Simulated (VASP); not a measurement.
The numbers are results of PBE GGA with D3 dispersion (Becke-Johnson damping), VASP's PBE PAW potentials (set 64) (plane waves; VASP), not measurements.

Input for VASP

File KPOINTS:
```
k-points along high-symmetry lines
15
Line-mode
Reciprocal
  0.000000   0.000000   0.000000 ! GAMMA
  0.500000   0.000000   0.500000 ! X

  0.500000   0.000000   0.500000 ! X
  0.625000   0.250000   0.625000 ! U

  0.375000   0.375000   0.750000 ! K
  0.000000   0.000000   0.000000 ! GAMMA

  0.000000   0.000000   0.000000 ! GAMMA
  0.500000   0.500000   0.500000 ! L

  0.500000   0.500000   0.500000 ! L
  0.500000   0.250000   0.750000 ! W

  0.500000   0.250000   0.750000 ! W
  0.500000   0.000000   0.500000 ! X
```

### POSCAR
```
Mg2Ge
1
   -0.0000000000     3.1582764019     3.1582764019
    3.1582764019     0.0000000000     3.1582764019
    3.1582764019     3.1582764019    -0.0000000000
Mg Ge
2 1
Direct
  0.2500000000   0.2500000000   0.2500000000
  0.7500000000   0.7500000000   0.7500000000
  0.0000000000   0.0000000000   0.0000000000
```

### INCAR
```
SYSTEM = Mg2Ge
LMAXMIX = 4   ! l cut-off of mixed one-centre charges
ICHARG = 11   ! fixed density
LORBIT = 11
EDIFF = 1E-7
SIGMA = 0.05   ! width (eV)
ISMEAR = 0   ! Gaussian
IVDW = 12   ! D3, Becke-Johnson
PREC = Accurate
GGA = PE   ! PBE
LCHARG = .False.
LWAVE = .False.
NELM = 100
ALGO = Normal
LREAL = .False.   ! projection in real space or not
ENCUT = 520
LASPH = .True.   ! aspherical one-centre terms
```

POTCAR, in this order: Mg Ge_d (PBE.64 set). Program: vasp_std. Read from the step before: CHGCAR.

The resulting files:

### OSZICAR
```
       N       E                     dE             d eps       ncg     rms          rms(c)
DAV:   1     0.794982685658E+02    0.79498E+02   -0.90313E+03  2435   0.233E+03
DAV:   2     0.240909389952E+01   -0.77089E+02   -0.74802E+02  2425   0.423E+02
DAV:   3    -0.681305183626E+01   -0.92221E+01   -0.89487E+01  2975   0.966E+01
DAV:   4    -0.707062026509E+01   -0.25757E+00   -0.25593E+00  2735   0.166E+01
DAV:   5    -0.707645595046E+01   -0.58357E-02   -0.58353E-02  2952   0.272E+00
DAV:   6    -0.707667280040E+01   -0.21685E-03   -0.21685E-03  2814   0.437E-01
DAV:   7    -0.707668534087E+01   -0.12540E-04   -0.12540E-04  3356   0.100E-01
DAV:   8    -0.707668565140E+01   -0.31053E-06   -0.31081E-06  2763   0.116E-02
DAV:   9    -0.707668566698E+01   -0.15578E-07   -0.15224E-07  2160   0.248E-03
   1 F= -.80015617E+01 E0= -.80009991E+01  d E =-.112504E-02
```

### OUTCAR
```
 val. band max:        3.7238837987   @ k =   0.0000   0.0000   0.0000

 cond. band min:       3.8380710756   @ k =   0.5000   0.0000   0.5000



 k-point     1 :       0.0000    0.0000    0.0000
  band No.  band energies     occupation
      1     -19.9519      2.00000
      2     -19.9519      2.00000
      3     -19.9519      2.00000
      4     -19.9323      2.00000
      5     -19.9323      2.00000
      6      -6.1607      2.00000
      7       3.7239      1.93918
      8       3.7239      1.93916
      9       3.7239      1.93916
     10       4.9455      0.00000
     11       6.6111      0.00000
     12       6.6111      0.00000
     13       6.6111      0.00000

 k-point     2 :       0.0357    0.0000    0.0357
  band No.  band energies     occupation
      1     -19.9519      2.00000
      2     -19.9518      2.00000
      3     -19.9518      2.00000
      4     -19.9323      2.00000
      5     -19.9323      2.00000
      6      -6.1459      2.00000
      7       3.5337      2.00000
      8       3.6689      1.99939
      9       3.6689      1.99939
     10       5.1474      0.00000
     11       6.5535      0.00000
     12       6.6896      0.00000
     13       6.6896      0.00000

 k-point     3 :       0.0714    0.0000    0.0714
  band No.  band energies     occupation
      1     -19.9519      2.00000
      2     -19.9517      2.00000
      3     -19.9517      2.00000
      4     -19.9323      2.00000
      5     -19.9322      2.00000
      6      -6.1017      2.00000
      7       3.1432      2.00000
      8       3.5208      2.00000
      9       3.5208      2.00000
     10       5.5660      0.00000
     11       6.3968      0.00000
     12       6.9074      0.00000
     13       6.9074      0.00000

 k-point     4 :       0.1071    0.0000    0.1071
  band No.  band energies     occupation
      1     -19.9520      2.00000
      2     -19.9516      2.00000
      3     -19.9516      2.00000
      4     -19.9324      2.00000
...
```

The density is held fixed in this step, so its total energy and stress have no physical meaning.

The compound is Mg2Ge in the antifluorite structure. It was relaxed first.
